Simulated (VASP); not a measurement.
Consider the following.

```xyz
63
Lattice="10.9371 0.0000 0.0000 0.0000 10.9371 0.0000 0.0000 0.0000 10.9371" Properties=species:S:1:pos:R:3 pbc="T T T"
Si     5.4685     0.0000     0.0000
Si     6.8357     1.3671     1.3671
Si     8.2028     2.7343     0.0000
Si     9.5699     4.1014     1.3671
Si     8.2028     0.0000     2.7343
Si     9.5699     1.3671     4.1014
Si     0.0000     0.0000     0.0000
Si     1.3671     1.3671     1.3671
Si     2.7343     2.7343     0.0000
Si     4.1014     4.1014     1.3671
Si     5.4685     5.4685     0.0000
Si     6.8357     6.8357     1.3671
Si     8.2028     8.2028     0.0000
Si     9.5699     9.5699     1.3671
Si     2.7343     0.0000     2.7343
Si     4.1014     1.3671     4.1014
Si     5.5105     2.7230     2.7136
Si     8.2146     5.4653     2.7096
Si     9.5699     6.8357     4.1014
Si     5.4685     0.0000     5.4685
Si     6.8357     1.3671     6.8357
Si     8.2069     2.7804     5.4770
Si     9.5699     4.1014     6.8357
Si     8.2028     0.0000     8.2028
Si     9.5699     1.3671     9.5699
Si     0.0000     5.4685     0.0000
Si     1.3671     6.8357     1.3671
Si     2.7343     8.2028     0.0000
Si     4.1014     9.5699     1.3671
Si     0.0000     2.7343     2.7343
Si     1.3671     4.1014     4.1014
Si     2.7343     5.4685     2.7343
Si     4.1014     6.8357     4.1014
Si     5.4685     8.2028     2.7343
Si     6.8357     9.5699     4.1014
Si     0.0000     0.0000     5.4685
Si     1.3671     1.3671     6.8357
Si     2.7343     2.7343     5.4685
Si     4.1014     4.1014     6.8357
Si     6.8357     6.8357     6.8357
Si     8.2028     8.2028     5.4685
Si     9.5699     9.5699     6.8357
Si     2.7343     0.0000     8.2028
Si     4.1014     1.3671     9.5699
Si     5.4685     2.7343     8.2028
Si     6.8357     4.1014     9.5699
Si     8.2028     5.4685     8.2028
Si     9.5699     6.8357     9.5699
Si     0.0000     8.2028     2.7343
Si     1.3671     9.5699     4.1014
Si     0.0000     5.4685     5.4685
Si     1.3671     6.8357     6.8357
Si     2.7343     8.2028     5.4685
Si     4.1014     9.5699     6.8357
Si     0.0000     2.7343     8.2028
Si     1.3671     4.1014     9.5699
Si     2.7343     5.4685     8.2028
Si     4.1014     6.8357     9.5699
Si     5.4685     8.2028     8.2028
Si     6.8357     9.5699     9.5699
Si     0.0000     8.2028     8.2028
Si     1.3671     9.5699     9.5699
Sn     5.5016     5.4359     5.5093
```
Cell charge -1.

All values below come from PBE GGA, VASP's PBE PAW potentials (set 64) (plane waves; VASP). Run with PREC = Normal, LREAL = Auto, ISYM = 0, NELECT = 253.0, EDIFF = 1E-5, 400 eV cut-off, 1×1×1 Γ-centred mesh, Gaussian smearing of 0.050 eV, potentials Si Sn. Starting moments (MAGMOM): 63*0.0476. The cell's moment is fixed (NUPDOWN = 3): this is a high-spin state set by hand, not the expected ground state, which has one unpaired electron.

The cell is charged, with a uniform compensating background. The supercell is sampled at Γ alone, which is coarse: total energies, pressure and levels can be off, energies of defects by several tenths of an eV.

Problem. The ions are relaxed. Predict the relaxed structure.

Solution. 
```xyz
63
Lattice="10.9371 0.0000 0.0000 0.0000 10.9371 0.0000 0.0000 0.0000 10.9371" Properties=species:S:1:pos:R:3 pbc="T T T"
Si     5.4617     0.0250     0.0216
Si     6.7897     1.4475     1.4485
Si     8.1722     2.7669     0.0471
Si     9.4933     4.1489     1.4466
Si     8.1716     0.0459     2.7668
Si     9.4889     1.4496     4.1480
Si    10.9306     0.0091     0.0095
Si     1.3218     1.3900     1.3906
Si     2.6996     2.7284     0.0009
Si     4.0608     4.1116     1.3517
Si     5.4659     5.4726     0.0066
Si     6.8269     6.8766     1.3528
Si     8.2108     8.2379     0.0003
Si     9.5487     9.6175     1.3890
Si     2.7012     0.0001     2.7275
Si     4.0609     1.3504     4.1125
Si     5.3703     2.8259     2.8263
Si     8.1140     5.5659     2.8255
Si     9.5875     6.8763     4.1115
Si     5.4648     0.0049     5.4743
Si     6.8267     1.3502     6.8786
Si     8.1095     2.8263     5.5680
Si     9.5873     4.1108     6.8764
Si     8.2124    10.9359     8.2389
Si     9.5491     1.3890     9.6187
Si    10.9153     5.4775     0.0206
Si     1.3471     6.8633     1.3541
Si     2.7404     8.1994    10.9125
Si     4.0761     9.5924     1.3539
Si    10.8925     2.7673     2.7672
Si     1.3561     4.1122     4.1138
Si     2.6990     5.4767     2.7114
Si     4.1650     6.7741     4.0208
Si     5.4625     8.2400     2.7112
Si     6.8264     9.5825     4.1141
Si    10.9129     0.0259     5.4780
Si     1.3480     1.3540     6.8645
Si     2.6996     2.7106     5.4774
Si     4.1689     4.0207     6.7697
Si     6.9174     6.7708     6.7707
Si     8.2275     8.2385     5.4766
Si     9.5844     9.5898     6.8635
Si     2.7398    10.9110     8.2005
Si     4.0744     1.3570     9.5903
Si     5.4629     2.7127     8.2386
Si     6.8261     4.1125     9.5840
Si     8.2264     5.4750     8.2379
Si     9.5821     6.8639     9.5891
Si     0.0003     8.2382     2.7271
Si     1.3622     9.5755     4.1149
Si    10.9326     5.4732     5.4744
Si     1.3932     6.8208     6.8223
Si     2.7868     8.1512     5.4431
Si     4.1166     9.5448     6.8224
Si     0.0011     2.7262     8.2389
Si     1.3658     4.1147     9.5719
Si     2.7920     5.4429     8.1480
Si     4.1170     6.8218     9.5453
Si     5.4957     8.1480     8.1484
Si     6.8232     9.5730     9.5736
Si     0.0276     8.1995     8.1996
Si     1.3620     9.5772     9.5789
Sn     6.1252     4.8118     4.8104
```
Cell charge -1. The cell ends with 3.00 μB, on the first 30 sites 0.01 0.01 0.01 0.01 0.01 0.01 0.00 0.01 0.01 0.01 0.00 0.01 0.01 0.01 0.01 0.01 0.07 0.07 0.01 0.00 0.01 0.07 0.01 0.01 0.01 0.01 0.01 0.01 0.01 0.01 μB.

Problem. How much energy does the relaxation gain?

Solution. The energy (σ→0) changes by -19.7 meV/atom, in 25 ionic steps.

```tsv
step	E(σ→0) (eV)	max force (eV/Å)	pressure (GPa)	volume (Å³)
1	-323.6568	2.938	2.31	1308.29
2	-324.4574	1.025	2.02	1308.29
3	-324.4977	0.818	1.98	1308.29
4	-324.5909	0.475	1.91	1308.29
5	-324.6053	0.395	1.87	1308.29
6	-324.6462	0.384	1.83	1308.29
7	-324.6685	0.363	1.77	1308.29
8	-324.7043	0.319	1.72	1308.29
9	-324.7365	0.291	1.58	1308.29
10	-324.7657	0.267	1.52	1308.29
11	-324.7969	0.247	1.40	1308.29
12	-324.7818	0.379	1.18	1308.29
13	-324.8032	0.231	1.30	1308.29
14	-324.8291	0.175	1.23	1308.29
15	-324.8345	0.149	1.19	1308.29
16	-324.8537	0.127	1.16	1308.29
17	-324.8534	0.241	1.11	1308.29
18	-324.8609	0.157	1.13	1308.29
19	-324.8788	0.125	1.09	1308.29
20	-324.8803	0.144	1.09	1308.29
21	-324.8930	0.056	1.08	1308.29
22	-324.8946	0.073	1.08	1308.29
23	-324.8984	0.036	1.08	1308.29
24	-324.8984	0.036	1.08	1308.29
25	-324.8993	0.029	1.08	1308.29
```

The cell is a supercell with a defect, built from Si (diamond): Sn_Si-vac_Si, charge -1.
